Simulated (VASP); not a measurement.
# Ba2Na2H6PdAu (a cell with a defect) in VASP: further runs, part 2 of 2

VASP 6.6.1. Earlier steps stand in the parts before.

## Step 3: Single point, PBE

Contents of INCAR:

```
SYSTEM = Ba2Na2H6PdAu
  PREC = Accurate
  ENCUT = 520
  EDIFF = 1E-6
  ISMEAR = -1
  SIGMA = 0.05
  LREAL = .FALSE.
  LASPH = .TRUE.
  NELM = 80
  ALGO = Normal
  ISIF = 2
  LWAVE = .FALSE.
  LCHARG = .FALSE.
  GGA = PE
  NBANDS = 42
```

Contents of KPOINTS:

```
regular mesh
0
G
  3 3 3
  0 0 0
```

Contents of POSCAR:

```
Ba2Na2H6PdAu
1.0
    3.0463280000      5.2544440000      0.0017800000
   -2.9961200000      5.2254560000      0.0060970000
   -0.0043260000      0.0045580000      6.0091540000
Ba Pd Au Na H
2 1 1 2 6
Direct
    0.6507575305      0.6446709670      0.2453325531
    0.3027676002      0.3453745396      0.7512372499
    0.3364450171      0.3293279537      0.2368949465
    0.6586029446      0.6820115697      0.7464370962
    1.0050858563      0.9887887033      0.0181638384
    0.0058467621      0.0010654051      0.4879966626
    0.2025248467      0.1438638550      0.2653116176
    0.8009182368      0.3535161540      0.7544685953
    0.6456745418      0.1173928504      0.2876488030
    0.8550152435      0.8326419139      0.7276434345
    0.1583642764      0.6327071356      0.2390259088
    0.3516705355      0.8789086496      0.8421210907
```

Potentials or basis: VASP PAW PBE potentials, release 64 (Ba_sv, Pd, Au, Na_pv, H).

Started as:

```
> cat potpaw_PBE.64/Ba_sv/POTCAR potpaw_PBE.64/Pd/POTCAR potpaw_PBE.64/Au/POTCAR potpaw_PBE.64/Na_pv/POTCAR potpaw_PBE.64/H/POTCAR > POTCAR
> mpirun -np 1 vasp_std > vasp.out
```

OUTCAR:

```text
SYSTEM = Ba2Na2H6PdAu
   PREC = Accurate
   ENCUT = 520
   EDIFF = 1E-6
   ISMEAR = -1
   LREAL = .FALSE.
   LASPH = .TRUE.
   NELM = 80
   ISIF = 2
   GGA = PE

 ion  position               nearest neighbor table
   1  0.651  0.645  0.245-   4 3.01   4 3.02   3 3.30   3 3.57   3 3.61   5 3.66   6 3.66   5 3.69
                             6 3.70   2 4.51   2 4.54   2 4.55   2 4.58   2 4.70
   2  0.303  0.345  0.751-  12 2.73   3 2.92   3 3.10   4 3.39   4 3.46   4 3.63   6 3.72   5 3.72
                             6 3.77   1 4.51   1 4.54   1 4.55   1 4.58   1 4.70
[... 858 lines left out ...]
 VOLUME and BASIS-vectors are now :
 -----------------------------------------------------------------------------
  energy-cutoff  :      520.00
  volume of cell :      190.26
      direct lattice vectors                 reciprocal lattice vectors
     3.046328000  5.254444000  0.001780000     0.165041895  0.094630026  0.000047036
    -2.996120000  5.225456000  0.006097000    -0.165957562  0.096215986 -0.000192454
    -0.004326000  0.004558000  6.009154000     0.000119496 -0.000125653  0.166412958

 POSITION                                       TOTAL-FORCE (eV/Angst)
 -----------------------------------------------------------------------------------
      0.04985      6.78919      1.47933         0.033186      0.588409      0.074765
     -0.11570      3.39904      4.51695         0.332332      0.334738     -0.302549
      0.03719      3.48980      1.42615         0.696111     -0.307879      0.343984
     -0.04030      7.02782      4.49079        -0.145173      0.298580     -0.101511
     -2.94712      5.19368      0.11519        -0.285931     -0.273606     -0.061874
      0.01251      0.03851      2.93246         0.031134     -0.103558      0.240928
      0.18478      1.81712      1.59554        -0.031689     -0.736029      0.027295
      1.37742      6.05910      4.53730         0.326964     -0.099828     -0.030813
      1.61397      4.00740      1.73039         0.405574      0.274042     -0.134634
      0.10681      8.84688      4.37912        -0.103801     -0.513320      0.123197
     -1.41427      4.13939      1.44048        -1.277071      0.575077     -0.033524
     -1.56566      6.44437      5.06642         0.018363     -0.036628     -0.145262
 -----------------------------------------------------------------------------------
    total drift:                               -0.000086     -0.000534     -0.000750

  FREE ENERGIE OF THE ION-ELECTRON SYSTEM (eV)
  ---------------------------------------------------
  free  energy   TOTEN  =       -38.2126980896 eV

  energy  without entropy=      -38.1875078368  energy(sigma->0) =      -38.20010296
```

OSZICAR:

```text
N       E                     dE             d eps       ncg     rms          rms(c)
DAV:   1     0.519576636323E+03    0.51958E+03   -0.26892E+04  1176   0.143E+03
DAV:   2     0.130251910146E+02   -0.50655E+03   -0.47623E+03  1226   0.350E+02
DAV:   3    -0.385658593262E+02   -0.51591E+02   -0.50277E+02  1562   0.122E+02
DAV:   4    -0.411461799620E+02   -0.25803E+01   -0.25619E+01  1664   0.230E+01
DAV:   5    -0.412483046698E+02   -0.10212E+00   -0.10195E+00  1696   0.395E+00    0.148E+01
DAV:   6    -0.386881901325E+02    0.25601E+01   -0.79957E+00  1452   0.175E+01    0.822E+00
DAV:   7    -0.382763348405E+02    0.41186E+00   -0.18254E+00  1352   0.653E+00    0.336E+00
DAV:   8    -0.382112753581E+02    0.65059E-01   -0.26963E-01  1576   0.204E+00    0.840E-01
DAV:   9    -0.382116203502E+02   -0.34499E-03   -0.33410E-02  1376   0.100E+00    0.370E-01
DAV:  10    -0.382123830292E+02   -0.76268E-03   -0.58185E-03  1480   0.455E-01    0.124E-01
DAV:  11    -0.382126618003E+02   -0.27877E-03   -0.10157E-03  1392   0.190E-01    0.490E-02
DAV:  12    -0.382126694855E+02   -0.76852E-05   -0.10954E-04  1400   0.613E-02    0.226E-02
DAV:  13    -0.382126977812E+02   -0.28296E-04   -0.49906E-05  1376   0.356E-02    0.672E-03
DAV:  14    -0.382126980896E+02   -0.30837E-06   -0.29378E-06  1318   0.109E-02
   1 F= -.38212698E+02 E0= -.38200103E+02  d E =-.251903E-01
```

stdout:

```text
POSCAR found type information on POSCAR BaPdAuNaH
 POSCAR found :  5 types and      12 ions
 scaLAPACK will be used
 LDA part: xc-table for (Slater+PW92), standard interpolation
 POSCAR, INCAR and KPOINTS ok, starting setup
 FFT: planning ... GRIDC
 FFT: planning ... GRID_SOFT
 FFT: planning ... GRID
 WAVECAR not read
 entering main loop
```

Wall time 2.2 min (1 thread of Intel Xeon Platinum 8488C (Sapphire Rapids), shared host); peak memory 0.4 GiB.

Results:

```
Free energy            : -38.2127 eV
Pressure               : 5.2 GPa
Largest force          : 1.401 eV/Å
Band gap on the k mesh : none (metal or under the smearing width)
```

Forces on the atoms (eV/Å):
```
Ba   0.033  0.588  0.075
Ba   0.332  0.335 -0.303
Pd   0.696 -0.308  0.344
Au  -0.145  0.299 -0.102
Na  -0.286 -0.274 -0.062
Na   0.031 -0.104  0.241
H   -0.032 -0.736  0.027
H    0.327 -0.100 -0.031
H    0.406  0.274 -0.135
H   -0.104 -0.513  0.123
H   -1.277  0.575 -0.034
H    0.018 -0.037 -0.145
```

Caveat: the k mesh is coarse (spacing up to 0.40 Å⁻¹), so the values aren't converged.

## Step 4: Single point, PBE

Contents of INCAR:

```
PREC = Accurate
ENCUT = 520
EDIFF = 1E-6
ISMEAR = -1
SIGMA = 0.05
LREAL = False
LASPH = True
NELM = 60
ALGO = Fast
ISIF = 2
LWAVE = False
LCHARG = True
GGA = PE
LELF = True
LVHAR = True
NBANDS = 42
```

Contents of KPOINTS:

```
Automatic mesh
0
Gamma
  3 3 3
```

Contents of POSCAR:

```
Ba2Na2H6PdAu
1.0
    3.0463280000      5.2544440000      0.0017800000
   -2.9961200000      5.2254560000      0.0060970000
   -0.0043260000      0.0045580000      6.0091540000
Ba Pd Au Na H
2 1 1 2 6
Direct
    0.6494158958      0.6466541705      0.2469564583
    0.3012695084      0.3489130389      0.7504403145
    0.3338239664      0.3326328970      0.2365280921
    0.6612239801      0.6780181696      0.7464924588
    1.0096823648      0.9853293088      0.0163685625
    0.0077049039     -0.0097501145      0.4854779444
    0.1891603274      0.1343021901      0.2609626004
    0.7817952880      0.3442047956      0.7561267007
    0.6658703974      0.0775519094      0.2990775268
    0.8713053096      0.8608118744      0.7214720586
    0.1260299516      0.6722945555      0.2312544639
    0.3841778263      0.8746091690      0.8609906938
```

Started as:

```
> cat potpaw_PBE.64/Ba_sv/POTCAR potpaw_PBE.64/Pd/POTCAR potpaw_PBE.64/Au/POTCAR potpaw_PBE.64/Na_pv/POTCAR potpaw_PBE.64/H/POTCAR > POTCAR
> mpirun -np 1 vasp_std > vasp.out
```

Wall time 3.6 min (1 thread of Intel Xeon Platinum 8488C (Sapphire Rapids), shared host); peak memory 0.41 GiB.

It converged, with:

- Free energy: -37.8608 eV
- Pressure: 3.8 GPa
- Largest force: 1.318 eV/Å
- Band gap on the k mesh: none (metal or under the smearing width)

Forces in eV/Å, atoms in the order of the input:
```
Ba   0.180  0.514  0.110
Ba   0.405  0.263 -0.309
Pd   0.111 -0.018  0.568
Au   0.695  0.446 -0.398
Na  -0.398 -0.137 -0.254
Na  -0.038  0.198  0.098
H   -0.116  0.178 -0.024
H    0.099  0.318 -0.079
H   -0.909  0.030 -0.427
H    0.016 -1.238  0.451
H    0.790 -0.346  0.045
H   -0.836 -0.207  0.219
```

Stress tensor (GPa, compression positive):
```
 1.47 -0.30 -0.45
-0.30  0.66 -0.76
-0.45 -0.76  9.21
```

Levels at points of the mesh, in eV from the Fermi level:
| k point | band 26 | band 27 | band 28 | band 29 | band 30 | band 31 | band 32 | band 33 | band 34 | band 35 |
| --- | --- | --- | --- | --- | --- | --- | --- | --- | --- | --- |
| (0.00, 0.00, 0.00) | -3.53 | -3.43 | -2.92 | -2.46 | -1.79 | -0.34 | 0.43 | 1.48 | 1.84 | 1.97 |

Caveat: the k mesh is coarse (spacing up to 0.40 Å⁻¹), so the values aren't converged.
